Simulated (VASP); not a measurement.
# How uniaxial stress along [001] changes TiCo (Pm-3m)

How do stress and energy of TiCo follow uniaxial stress along [001]?

Program: VASP 6.6.1. Level of theory: PBEsol, no spin polarisation; plane waves and PAW (Co, Ti_sv); cell typed or built by script, in the first sound run; inputs show where later runs differ. Results are calculated unless marked as measured.

### 1. The structure

It takes space group Pm-3m (No. 221, cubic). Conventional cell: a = 2.990 Å, b = 2.990 Å, c = 2.990 Å, α = 90.00°, β = 90.00°, γ = 90.00°. Co has 8 Ti at 2.59 Å nearest. Ti has 8 Co at 2.59 Å nearest. Farther neighbours are not listed.

### 2. Relax the crystal, PBEsol

The series starts from the cell that this level prefers, so that zero strain is near zero stress.

This step took 2 runs in a row; the last is shown.

Level: PBEsol, no spin polarisation; plane waves and PAW (Co, Ti_sv); cell typed or built by script.

The input, INCAR:

```
SYSTEM = TiCo
PREC = Accurate
ENCUT = 450
EDIFF = 1E-07
NELM = 120
ISMEAR = 1
SIGMA = 0.15
LREAL = .FALSE.
ALGO = Normal
GGA = PS
NBANDS = 16
LASPH = .TRUE.
LORBIT = 11
LWAVE = .FALSE.
LCHARG = .FALSE.
KPAR = 8
IBRION = 2
NSW = 40
ISIF = 3
EDIFFG = -0.005
POTIM = 0.4
```

The input, POSCAR:

```
TiCo
1.0
    2.9296782038      0.0000000000      0.0000000000
    0.0000000000      2.9296782038      0.0000000000
    0.0000000000      0.0000000000      2.9296782038
Co Ti
1 1
Direct
    0.0000000000      0.0000000000      0.0000000000
    0.5000000000      0.5000000000      0.5000000000
```

The input, KPOINTS:

```
Automatic mesh
0
Gamma
17 17 17
0 0 0
```

Potentials, in the order of the species: Co and Ti_sv (PBE family, release 64).

The run is started by

```
> mpirun -np 8 vasp_std
```

Output:

```text
[banner, memory and clock lines left out]
running    8 mpi-ranks, on    1 nodes
[...]
|                                                                             |
|           W    W    AA    RRRRR   N    N  II  N    N   GGGG   !!!           |
|           W    W   A  A   R    R  NN   N  II  NN   N  G    G  !!!           |
|           W    W  A    A  R    R  N N  N  II  N N  N  G       !!!           |
|           W WW W  AAAAAA  RRRRR   N  N N  II  N  N N  G  GGG   !            |
|           WW  WW  A    A  R   R   N   NN  II  N   NN  G    G                |
|           W    W  A    A  R    R  N    N  II  N    N   GGGG   !!!           |
|                                                                             |
|     For optimal performance we recommend to set                             |
|       NCORE = 2 up to number-of-cores-per-socket                            |
|     NCORE specifies how many cores store one orbital (NPAR=cpu/NCORE).      |
|     This setting can greatly improve the performance of VASP for DFT.       |
[...]
DAV:   8    -0.168897046515E+02   -0.56638E-07   -0.45445E-07  4280   0.505E-03
   2 F= -.16889705E+02 E0= -.16889933E+02  d E =-.673321E-05
 trial-energy change:   -0.000007  1 .order   -0.000011   -0.000047    0.000026
 step:   0.5685(harm=  0.6454)  dis= 0.00000  next Energy=   -16.889710 (dE=-0.126E-04)
[...]
N       E                     dE             d eps       ncg     rms          rms(c)
DAV:   1    -0.168898635466E+02   -0.15895E-03   -0.30715E-03  5632   0.791E-01    0.113E-01
DAV:   2    -0.168902264924E+02   -0.36295E-03   -0.36270E-03  5664   0.727E-01    0.256E-01
DAV:   3    -0.168897221251E+02    0.50437E-03   -0.24942E-03  7216   0.580E-01    0.366E-02
DAV:   4    -0.168897110334E+02    0.11092E-04   -0.42272E-05  6912   0.566E-02    0.158E-02
DAV:   5    -0.168897112601E+02   -0.22679E-06   -0.67151E-06  8000   0.137E-02    0.109E-02
DAV:   6    -0.168897119571E+02   -0.69695E-06   -0.21166E-06  8160   0.908E-03    0.551E-03
DAV:   7    -0.168897120847E+02   -0.12766E-06   -0.14975E-06  8184   0.894E-03    0.411E-04
DAV:   8    -0.168897120838E+02    0.95133E-09   -0.73123E-08  3416   0.208E-03
   3 F= -.16889712E+02 E0= -.16889939E+02  d E =-.141655E-04
[...]
reached required accuracy - stopping structural energy minimisation
```

Wall time 25 s (8 MPI ranks of Intel Xeon Platinum 8259CL at 2.50GHz (Skylake/Cascade Lake), shared host); peak memory 1.4 GiB.

Lines that name or quote the potential files are left out of all logs, and their timing lines are given in words.

OUTCAR, selected parts (step 2):

```text
  Total        0.0030290      0.0030290      0.0030290     -0.0000000      0.0000000     -0.0000000
  in kB        0.1931783      0.1931783      0.1931783     -0.0000000      0.0000000     -0.0000000
  external PRESSURE =       0.1931783 kB  Pullay stress =       0.0000000 kB

 POSITION                                       TOTAL-FORCE (eV/Angst)
 -----------------------------------------------------------------------------------
      0.00000      0.00000      0.00000         0.000000     -0.000000      0.000000
      1.46438      1.46438      1.46438        -0.000000      0.000000      0.000000
 -----------------------------------------------------------------------------------
    total drift:                                0.000000      0.000000      0.000000

  FREE ENERGIE OF THE ION-ELECTRON SYSTEM (eV)
  ---------------------------------------------------
  free  energy   TOTEN  =       -16.8897120838 eV

  energy  without entropy=      -16.8903919516  energy(sigma->0) =      -16.88993871

 reached required accuracy - stopping structural energy minimisation

[... 3 further parts left out ...]
[key lines of the parts left out:]
E-fermi :  10.5342
```

This run gave:

```
energy(sigma→0) of the program : -16.8899 eV
stress, compression positive   : xx, yy, zz 0.02, 0.02, 0.02 GPa
volume                         : 25.122 Å³
ionic steps                    : 3
```

### 3. Strain across the axis, PBEsol

One member in full: the axis is strained by -1.5 %, and the two directions across it are strained alike until their mean stress is under 0.012 GPa or five steps are spent.

This step took 3 runs, each at a new trial strain with the atoms of the one before; the last is shown.

Level: PBEsol, no spin polarisation; plane waves and PAW (Co, Ti_sv); cell typed or built by script.

INCAR: that of step 2 with these lines changed.

```diff
@@ -15,7 +15,7 @@
 LCHARG = .FALSE.
-KPAR = 8
-IBRION = 2
-NSW = 40
-ISIF = 3
-EDIFFG = -0.005
-POTIM = 0.4
+KPAR = 2
+IBRION = 1
+NSW = 25
+ISIF = 2
+EDIFFG = -0.004
+POTIM = 0.3
```

The input, POSCAR:

```
TiCo
1.0
    2.9483346110      0.0000000000      0.0000000000
    0.0000000000      2.9483346110      0.0000000000
    0.0000000000      0.0000000000      2.8848344100
Co Ti
1 1
Direct
    0.0000000000      0.0000000000      0.0000000000
    0.5000000000      0.5000000000      0.5000000000
```

KPOINTS is that of step 2.

The run is started by

```
> mpirun -np 2 vasp_std
```

Output:

```text
[banner, memory and clock lines left out]
running    2 mpi-ranks, on    1 nodes
[...]
[... a notice as in an earlier step ...]

 LDA part: xc-table for (Slater+PW92), standard interpolation
 POSCAR, INCAR and KPOINTS ok, starting setup
[...]
entering main loop
       N       E                     dE             d eps       ncg     rms          rms(c)
DAV:   1     0.148767220290E+03    0.14877E+03   -0.94465E+03 13136   0.148E+03
DAV:   2    -0.678431803127E+01   -0.15555E+03   -0.15182E+03 13896   0.359E+02
DAV:   3    -0.189324567391E+02   -0.12148E+02   -0.12030E+02 21208   0.959E+01
DAV:   4    -0.193939966580E+02   -0.46154E+00   -0.46043E+00 14960   0.153E+01
[...]
DAV:  14    -0.168881178768E+02    0.62163E-05   -0.99949E-06 16720   0.319E-02    0.165E-02
DAV:  15    -0.168881148756E+02    0.30012E-05   -0.78745E-06 19744   0.257E-02    0.204E-03
DAV:  16    -0.168881149367E+02   -0.61159E-07   -0.22788E-07 10848   0.489E-03
   1 F= -.16888115E+02 E0= -.16887893E+02  d E =-.168881E+02
 BRION: g(F)=  0.000E+00 g(S)=  0.000E+00
 reached required accuracy - stopping structural energy minimisation
```

Wall time 61 s (2 MPI ranks); peak memory 0.48 GiB; 1.7 min of CPU time.

From OUTCAR (step 3):

```text
  Total       -0.0006403     -0.0006403      0.1773839      0.0000000      0.0000000      0.0000000
  in kB       -0.0409120     -0.0409120     11.3331441      0.0000000      0.0000000      0.0000000
  external PRESSURE =       3.7504400 kB  Pullay stress =       0.0000000 kB

 POSITION                                       TOTAL-FORCE (eV/Angst)
 -----------------------------------------------------------------------------------
      0.00000      0.00000      0.00000         0.000000      0.000000      0.000000
      1.47417      1.47417      1.44242         0.000000      0.000000      0.000000
 -----------------------------------------------------------------------------------
    total drift:                               -0.000000      0.000000      0.000000

  FREE ENERGIE OF THE ION-ELECTRON SYSTEM (eV)
  ---------------------------------------------------
  free  energy   TOTEN  =       -16.8881149367 eV

  energy  without entropy=      -16.8874504010  energy(sigma->0) =      -16.88789342

[... 1 part as in an earlier step ...]

[... 3 further parts left out ...]
[key lines of the parts left out:]
E-fermi :  10.5551
```

Read from the output:

```
energy(sigma→0) of the program : -16.8879 eV
stress, compression positive   : xx, yy, zz 0.00, 0.00, 1.13 GPa
ionic steps                    : 1
```

### 4. All members

The other members went through these steps as far as the tables show, with the same cutoff and, step by step, the same mesh; 25 runs are not shown. The session took 0.95 core hours (wall time by ranks) on a shared machine.

```
strain along the axis (%)  strain across the axis (%)  stress along the axis, tension positive (GPa)  energy above the unstrained row (meV/atom)
                   -2.000                       0.908                                         -1.363                                       1.595
                   -1.500                       0.668                                         -1.133                                       0.991
                   -1.000                       0.439                                         -0.818                                       0.471
                   -0.500                       0.218                                         -0.427                                       0.128
                        0                       0.000                                         -0.002                                       0.000
                    0.500                      -0.213                                          0.402                                       0.081
                    1.000                      -0.429                                              ?                                           ?
                    1.500                      -0.649                                          1.031                                       0.715
                    2.000                      -0.872                                          1.268                                       1.190
```

### 5. Stress from the known rows

A least-squares parabola through the 8 rows shown, with e the strain in %: stress = − 0.006927 e² + 0.6930 e − 0.03138 (GPa), r.m.s. residual 0.064 GPa.

For the withheld row, e = 1, the fit gives 0.655 GPa.

### 6. Checking the prediction

The calculation gives 0.748 GPa, so the prediction is 0.093 GPa too low, within twice the residual of the fit.

Slopes at zero strain, from cubics through all rows: strain ratio -0.431, stress over strain 82 GPa.

### 7. Results

- error of the predicted stress: -0.093 GPa
- Poisson ratio: 0.431
- Young's modulus along the axis: 82 GPa

In words: As a check, the curvature of the energy gives 107 GPa for the same modulus (energy per volume = E/2 × strain²), 31 % from the slope of the stress. These are static values: temperature and zero-point motion are left out. In a metal the slopes also depend on mesh and smearing, which were held through the series.

[Lines on the potential files, build, host, timing and source positions are cut from VASP's logs without a mark.]

[Logs are printed without paths, hosts, clocks, repeated set-up lines and the standing remarks that a program may print on its own settings, such as how far it seeks lower states.]

[Hosts, paths, dates, database ids (printed as entryN), source tags and the programs' standing remarks are cut or masked in the printed files.]

[In band tables of VASP the shares of atoms and orbitals are scaled to a sum of 1 inside the atoms' spheres.]
